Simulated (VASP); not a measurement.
Level of theory: G0W0 on PBE orbitals, VASP's PBE PAW potentials (set 64) (plane waves; VASP).

A VASP calculation is set up with these files.

File POSCAR:
```
PbO
1
    3.9800000000     0.0000000000     0.0000000000
    0.0000000000     3.9800000000     0.0000000000
    0.0000000000     0.0000000000     5.0200000000
Pb O
2 2
Direct
  0.5000000000   0.0000000000   0.7650000000
  0.0000000000   0.5000000000   0.2350000000
  0.5000000000   0.5000000000   0.0000000000
  0.0000000000   0.0000000000   0.0000000000
```

### INCAR
```
SYSTEM = PbO
PREC = Normal
ENCUT = 500
ALGO = EVGW0
LREAL = .FALSE.
LASPH = .TRUE.
ISMEAR = 0
SIGMA = 0.01
GGA = PE
LWAVE = .TRUE.
LCHARG = .FALSE.
NBANDS = 192
ENCUTGW = 180
NELMGW = 1
NOMEGA = 64
NBANDSGW = 32
LSPECTRALGW = .TRUE.
```

KPOINTS:
```
Automatic mesh
0
Gamma
4 4 4
0 0 0
```

POTCAR, in this order: Pb_d_GW O_GW_new (PBE.64 set). Program: vasp_std. Read from the step before: W*.

Output

**OSZICAR**
```
energies w=
    0.000    0.000    1.462    0.000    2.920    0.000    4.372    0.000
    5.816    0.000    7.249    0.000    8.668    0.000   10.072    0.000
   11.460    0.000   12.831    0.000   14.183    0.000   15.518    0.000
   16.835    0.000   18.135    0.000   19.419    0.000   20.688    0.000
   21.943    0.000   23.186    0.000   24.419    0.000   25.643    0.000
   26.860    0.000   28.074    0.000   29.285    0.000   30.497    0.000
   31.712    0.000   32.933    0.000   34.162    0.000   35.402    0.000
   36.658    0.000   37.931    0.000   39.227    0.000   40.548    0.000
   41.899    0.000   43.285    0.000   44.711    0.000   46.183    0.000
   47.706    0.000   49.288    0.000   50.936    0.000   52.660    0.000
   54.469    0.000   56.376    0.000   58.392    0.000   60.534    0.000
   62.819    0.000   65.267    0.000   67.904    0.000   70.757    0.000
   73.862    0.000   77.261    0.000   81.003    0.000   85.153    0.000
   89.787    0.000   95.003    0.000  100.926    0.000  107.717    0.000
  115.591    0.000  124.832    0.000  135.837    0.000  149.163    0.000
  165.628    0.000  186.481    0.000  213.722    0.000  250.772    0.000
NQ=   1    0.0000    0.0000    0.0000,
 performed        699000 updates of chi_q(r,r)
NQ=   2    0.2500    0.0000    0.0000,
 performed       1816000 updates of chi_q(r,r)
NQ=   3    0.5000    0.0000    0.0000,
 performed       2687000 updates of chi_q(r,r)
NQ=   4    0.2500    0.2500    0.0000,
 performed       3804000 updates of chi_q(r,r)
NQ=   5    0.5000    0.2500    0.0000,
 performed       4921000 updates of chi_q(r,r)
NQ=   6    0.5000    0.5000    0.0000,
 performed       5620000 updates of chi_q(r,r)
NQ=   7    0.0000    0.0000    0.2500,
 performed       6491000 updates of chi_q(r,r)
NQ=   8    0.2500    0.0000    0.2500,
 performed       7707000 updates of chi_q(r,r)
NQ=   9    0.5000    0.0000    0.2500,
 performed       8652000 updates of chi_q(r,r)
NQ=  10    0.2500    0.2500    0.2500,
 performed       9917000 updates of chi_q(r,r)
NQ=  11    0.5000    0.2500    0.2500,
 performed      11133000 updates of chi_q(r,r)
NQ=  12    0.5000    0.5000    0.2500,
 performed      12004000 updates of chi_q(r,r)
NQ=  13    0.0000    0.0000    0.5000,
 performed      12703000 updates of chi_q(r,r)
NQ=  14    0.2500    0.0000    0.5000,
 performed      13820000 updates of chi_q(r,r)
NQ=  15    0.5000    0.0000    0.5000,
 performed      14691000 updates of chi_q(r,r)
NQ=  16    0.2500    0.2500    0.5000,
 performed      15808000 updates of chi_q(r,r)
NQ=  17    0.5000    0.2500    0.5000,
 performed      16925000 updates of chi_q(r,r)
NQ=  18    0.5000    0.5000    0.5000,
 performed      17624000 updates of chi_q(r,r)
 resolving degeneracies of screened two electron integrals
```

OUTCAR:
```


 k-point   1 :       0.0000    0.0000    0.0000
  band No.  KS-energies  QP-energies   sigma(KS)   V_xc(KS)     V^pw_x(r,r')   Z            occupation Imag(sigma)

      1    -135.7014    -162.0440     -28.9565       5.4405     -36.1558       0.7658       2.0000       0.8990
      2    -135.7014    -162.0440     -28.9565       5.4405     -36.1558       0.7658       2.0000       0.8990
      3     -15.6802     -17.3350     -20.3829     -18.0917     -29.6399       0.7222       2.0000       2.4755
      4     -15.1311     -18.8977     -21.1105     -15.9814     -29.0490       0.7344       2.0000       1.8785
      5     -13.2346     -21.8183     -20.7688      -9.9833     -25.3179       0.7959       2.0000       0.8931
      6     -13.2346     -21.8183     -20.7688      -9.9833     -25.3179       0.7959       2.0000       0.8931
      7     -13.1709     -21.7590     -20.6985      -9.8575     -25.1472       0.7922       2.0000       0.8184
      8     -13.1550     -21.8113     -20.8585      -9.9917     -25.4360       0.7966       2.0000       0.8871
      9     -13.0752     -21.7850     -20.8243      -9.8444     -25.2192       0.7932       2.0000       0.7647
     10     -13.0020     -21.7850     -20.9579      -9.9434     -25.4345       0.7974       2.0000       0.8227
     11     -13.0020     -21.7850     -20.9579      -9.9434     -25.4345       0.7974       2.0000       0.8227
     12     -12.9982     -21.7252     -20.8745      -9.9086     -25.2946       0.7958       2.0000       0.7750
     13     -12.9729     -21.7917     -20.9217      -9.8548     -25.3118       0.7969       2.0000       0.7609
     14     -11.6328     -17.7980     -22.0128     -14.0573     -27.9306       0.7750       2.0000       1.1637
     15      -4.4451      -6.3376     -15.5419     -13.1789     -18.8469       0.8009       2.0000       1.0389
     16      -3.9034      -5.8908     -13.9363     -11.4954     -16.4318       0.8142       2.0000       0.8139
     17      -1.5504      -2.7431     -17.4741     -15.9111     -21.8745       0.7630       2.0000       0.9701
     18      -1.5504      -2.7431     -17.4741     -15.9111     -21.8745       0.7630       2.0000       0.9701
     19       1.0364       0.2187     -19.7691     -18.6691     -24.0691       0.7434       2.0000       0.7490
     20       1.0562       0.4039     -19.8770     -18.9999     -24.2010       0.7438       2.0000       0.7462
     21       1.0562       0.4039     -19.8770     -18.9999     -24.2010       0.7438       2.0000       0.7462
     22       2.7405       1.8103     -17.6846     -16.4902     -19.7549       0.7788       2.0000       0.4357
     23       5.1203       5.2351     -10.7191     -10.8575      -7.5378       0.8291       0.0000      -0.3680
     24       8.2048       8.2675      -9.6772      -9.7524      -5.9834       0.8333       0.0000      -0.4931
     25       8.4325       8.7850     -10.7190     -11.1505      -7.2119       0.8166       0.0000      -0.5686
     26       8.4325       8.7850     -10.7190     -11.1505      -7.2119       0.8166       0.0000      -0.5686
     27       9.3774       9.6959      -9.8810     -10.2640      -5.9590       0.8313       0.0000      -0.5832
     28       9.3774       9.6959      -9.8810     -10.2640      -5.9590       0.8313       0.0000      -0.5832
     29      10.3047      10.5957      -8.4940      -8.8449      -4.5098       0.8293       0.0000      -0.6668
     30      10.8589      10.9550      -6.8632      -6.9771      -2.6918       0.8437       0.0000      -0.6903
     31      12.8872      12.9674      -8.0085      -8.1022      -3.6026       0.8554       0.0000      -0.7827
     32      16.6073      16.9230      -9.0794      -9.4565      -4.4986       0.8374       0.0000      -0.6999

 k-point   2 :       0.2500    0.0000    0.0000
  band No.  KS-energies  QP-energies   sigma(KS)   V_xc(KS)     V^pw_x(r,r')   Z            occupation Imag(sigma)

      1    -135.7013    -162.1956     -28.9565       5.4409     -36.1558       0.7702       2.0000       0.8990
      2    -135.7013    -162.1956     -28.9565       5.4409     -36.1558       0.7702       2.0000       0.8990
      3     -15.5553     -17.5256     -20.5785     -17.8522     -29.6469       0.7227       2.0000       2.3725
      4     -15.1768     -18.6978     -21.0824     -16.2746     -29.1816       0.7324       2.0000       1.9424
      5     -13.2066     -21.8115     -20.7913      -9.9793     -25.3297       0.7959       2.0000       0.8831
      6     -13.1987     -21.8112     -20.7817      -9.9605     -25.3188       0.7959       2.0000       0.8780
      7     -13.1262     -21.7648     -20.7542      -9.8568     -25.1911       0.7927       2.0000       0.8036
      8     -13.1211     -21.8014     -20.8792      -9.9948     -25.4463       0.7975       2.0000       0.8764
      9     -13.0960     -21.7882     -20.8272      -9.8838     -25.2589       0.7943       2.0000       0.7946
     10     -13.0188     -21.7844     -20.8856      -9.8623     -25.2930       0.7952       2.0000       0.7711
     11     -13.0139     -21.7844     -20.9248      -9.9104     -25.3777       0.7963       2.0000       0.8063
     12     -12.9961     -21.7776     -20.8941      -9.8504     -25.2885       0.7952       2.0000       0.7652
     13     -12.8355     -21.1764     -20.9293     -10.4322     -25.5924       0.7946       2.0000       0.8866
     14     -11.8094     -18.2670     -21.8112     -13.4805     -27.5396       0.7752       2.0000       1.1259
     15      -4.6449      -6.4922     -15.5819     -13.2735     -18.9906       0.8003       2.0000       1.0727
     16      -3.9662      -5.9142     -14.7720     -12.3597     -17.5093       0.8075       2.0000       0.8516
     17      -1.2984      -2.4656     -17.2096     -15.6825     -21.4880       0.7643       2.0000       0.9381
     18      -1.1851      -2.3337     -17.7686     -16.2574     -22.1619       0.7600       2.0000       0.9384
     19       0.2454      -0.6392     -17.5142     -16.3489     -21.3837       0.7592       2.0000       0.7637
     20       0.6540      -0.1180     -19.4446     -18.4107     -23.7867       0.7468       2.0000       0.7802
     21       0.7934      -0.0467     -18.6917     -17.5748     -22.7184       0.7522       2.0000       0.7320
     22       2.5493       1.5952     -17.4668     -16.2414     -19.7037       0.7785       2.0000       0.4539
     23       6.3091       6.6292     -12.3675     -12.7608      -9.3045       0.8138       0.0000      -0.3988
     24       6.3554       6.5339     -10.2316     -10.4489      -7.0525       0.8212       0.0000      -0.4311
     25       8.2437       8.5749     -10.5679     -10.9687      -6.9073       0.8265       0.0000      -0.5307
     26       8.7505       9.1374     -10.7178     -11.1908      -7.1029       0.8179       0.0000      -0.5926
     27       9.1045       9.4345     -10.6114     -11.0134      -6.7779       0.8212       0.0000      -0.5774
     28       9.6128       9.9886     -10.3163     -10.7702      -6.3810       0.8279       0.0000      -0.6113
     29      10.7967      11.0138      -7.9515      -8.2111      -3.8952       0.8365       0.0000      -0.6785
     30      13.6567      14.0932      -8.5433      -9.0632      -4.0741       0.8396       0.0000      -0.8658
     31      14.5370      14.8541      -7.5229      -7.8966      -3.1107       0.8485       0.0000      -0.8565
     32      14.9606      15.2263      -7.6913      -8.0051      -3.2081       0.8470       0.0000      -0.8767

 k-point   3 :       0.5000    0.0000    0.0000
  band No.  KS-energies  QP-energies   sigma(KS)   V_xc(KS)     V^pw_x(r,r')   Z            occupation Imag(sigma)

      1    -135.7014    -162.0400     -28.9565       5.4403     -36.1558       0.7657       2.0000       0.8991
      2    -135.7014    -162.0400     -28.9565       5.4403     -36.1558       0.7657       2.0000       0.8991
      3     -15.3306     -18.1364     -20.9113     -17.0508     -29.4626       0.7268       2.0000       2.1324
      4     -15.3306     -18.1364     -20.9113     -17.0508     -29.4626       0.7268       2.0000       2.1324
      5     -13.1460     -21.7977     -20.8272      -9.9537     -25.3284       0.7957       2.0000       0.8510
      6     -13.1460     -21.7977     -20.8272      -9.9537     -25.3284       0.7957       2.0000       0.8510
      7     -13.1324     -21.7951     -20.8299      -9.9433     -25.3492       0.7957       2.0000       0.8549
      8     -13.1324     -21.7951     -20.8299      -9.9433     -25.3492       0.7957       2.0000       0.8549
      9     -13.0354     -21.7787     -20.8697      -9.8673     -25.2977       0.7947       2.0000       0.7855
     10     -13.0354     -21.7787     -20.8697      -9.8673     -25.2977       0.7947       2.0000       0.7855
     11     -13.0242     -21.7782     -20.8741      -9.8573     -25.2852       0.7946       2.0000       0.7777
     12     -13.0242     -21.7782     -20.8741      -9.8573     -25.2852       0.7946       2.0000       0.7777
     13     -12.3456     -19.6558     -21.2401     -11.9228     -26.4493       0.7846       2.0000       1.0276
     14     -12.3456     -19.6558     -21.2401     -11.9228     -26.4493       0.7846       2.0000       1.0276
     15      -4.4921      -6.3159     -15.6493     -13.3679     -18.9876       0.7994       2.0000       1.0215
     16      -4.4921      -6.3159     -15.6493     -13.3679     -18.9876       0.7994       2.0000       1.0215
     17      -0.4594      -1.4865     -17.5356     -16.1823     -21.6898       0.7589       2.0000       0.8553
     18      -0.4594      -1.4865     -17.5356     -16.1823     -21.6898       0.7589       2.0000       0.8553
     19      -0.2851      -1.2806     -18.5380     -17.2163     -22.9097       0.7532       2.0000       0.8588
     20      -0.2851      -1.2806     -18.5380     -17.2163     -22.9097       0.7532       2.0000       0.8588
     21       1.0989       0.0496     -15.7874     -14.4434     -18.4450       0.7808       2.0000       0.5557
     22       1.0989       0.0496     -15.7874     -14.4434     -18.4450       0.7808       2.0000       0.5557
     23       6.1586       6.4329     -12.1459     -12.4841      -9.2247       0.8112       0.0000      -0.3904
     24       6.1586       6.4329     -12.1459     -12.4841      -9.2247       0.8112       0.0000      -0.3904
     25       9.3098       9.9728     -12.3515     -13.1692      -8.5252       0.8107       0.0000      -0.6237
     26       9.3098       9.9728     -12.3515     -13.1692      -8.5252       0.8107       0.0000      -0.6237
     27       9.4730       9.9161     -10.7882     -11.3280      -6.9480       0.8208       0.0000      -0.6365
     28       9.4730       9.9161     -10.7882     -11.3280      -6.9480       0.8208       0.0000      -0.6365
     29      11.9853      12.1709      -7.2665      -7.4868      -3.1079       0.8426       0.0000      -0.6988
     30      11.9853      12.1709      -7.2665      -7.4868      -3.1079       0.8426       0.0000      -0.6988
     31      14.8410      15.0444      -7.5201      -7.7593      -3.0602       0.8504       0.0000      -0.8507
     32      14.8410      15.0444      -7.5201      -7.7593      -3.0602       0.8504       0.0000      -0.8507

...
```
(Selected blocks of OUTCAR.)

The mesh is coarse and the basis finite, so the quasiparticle values are not converged. VASP warned that its frequency grid is unfit for quasiparticle energies. The Pb 5d levels, near -13 eV in PBE and -22 eV here, come out far too deep, so the semicore rows are no guide to binding energies. Spin–orbit coupling, which matters for Pb 6p states, is left out.

The compound is PbO in the litharge structure. The cell was not relaxed at this level.
